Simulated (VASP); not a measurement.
VASP runs on Te2Mo (a trial cell in the fluorite structure, space group Fm-3m) share one base input (PBE GGA, plane waves, VASP's PBE PAW potentials (set 64)) and change the settings named in each case.

KPOINTS:
```
Automatic mesh
0
Gamma
5 5 5
0 0 0
```

### INCAR
```
SYSTEM=Te2Mo
PREC=Accurate; ENCUT=400; LREAL=F
LASPH=T
EDIFF=1E-6; NELM=100; ALGO=Normal
LMAXMIX=4
ISMEAR=0; SIGMA=0.05
GGA=PE
ISIF=2
LWAVE=F; LCHARG=F
```

### POSCAR
```
Te2Mo
1
    0.0000000000     3.3536250000     3.3536250000
    3.3536250000     0.0000000000     3.3536250000
    3.3536250000     3.3536250000     0.0000000000
Mo Te
1 2
Direct
  0.0000000000   0.0000000000   0.0000000000
  0.2500000000   0.2500000000   0.2500000000
  0.7500000000   0.7500000000   0.7500000000
```

POTCAR, in this order: Mo_sv Te (PBE.64 set). Program: vasp_std.

| change | E(σ→0) (eV/atom) | pressure (GPa) | −TS (eV) | irreducible k-points |
|---|---|---|---|---|
| base run | -5.4856 | -2.93 | -0.0077 | 10 |
| KPOINTS 3×3×3 Γ-centred mesh | -5.4177 | -2.69 | -0.0063 | 4 |
| KPOINTS 4×4×4 Γ-centred mesh | -5.4854 | -1.53 | -0.0086 | 8 |
| KPOINTS 6×6×6 Γ-centred mesh | -5.4875 | -2.66 | -0.0046 | 16 |
| KPOINTS 7×7×7 Γ-centred mesh | -5.4922 | -2.15 | -0.0047 | 20 |
| KPOINTS 9×9×9 Γ-centred mesh | -5.4820 | -2.43 | -0.0079 | 35 |
| KPOINTS 10×10×10 Γ-centred mesh | -5.4859 | -2.34 | -0.0061 | 47 |

Energy, pressure and −TS go up and down with the mesh instead of settling smoothly, so two neighbouring meshes that agree don't prove convergence here.

Unless said otherwise, spin-orbit coupling is left out, though it shifts the bands of the heavy elements here.

Left out are runs that ran out of time, are held back, or changed the cell or the kind of run, fixed moments of cells without a moment, rows past the twelfth, gaps on odd meshes, pressures of charged cells and columns that move by less than the noise.

The structure was generated: Te2Mo was put into the fluorite type (Fm-3m), which need not be its known phase. The cell was not relaxed at this level. All runs are without spin polarisation, so magnetic states were not tried.
